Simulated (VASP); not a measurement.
Data:

```xyz
9
Lattice="4.4466 0.0000 0.0000 -2.2233 3.8509 0.0000 0.0000 0.0000 26.1060" Properties=species:S:1:pos:R:3 pbc="T T T"
F      2.2233     1.2836     8.5646
F      0.0000     2.5673    12.1062
F      4.4466     0.0000    10.3366
F      0.0000     0.0000    15.7694
F      2.2233     1.2836    13.9998
F      0.0000     2.5673    17.5414
Ba     0.0000     2.5673     9.4079
Ba     0.0000     0.0000    13.0530
Ba     2.2233     1.2836    16.6981
```

Computed with PBE GGA, VASP's PBE PAW potentials (set 64) (plane waves; VASP). Numerical set-up: PREC = Normal, 450 eV cut-off, 5×5×1 Γ-centred mesh, Gaussian smearing of 0.050 eV, potentials F Ba_sv.

Problem. What does the run give for the energy per atom (σ→0)?

Solution. 
```json
{
 "energy per atom (σ→0)": "-5.646 eV/atom"
}
```

Total energies compare only between runs with the same potentials, cut-off and functional.

The cell is a thin slab with vacuum, built from BaF2 (fluorite): (111) face.
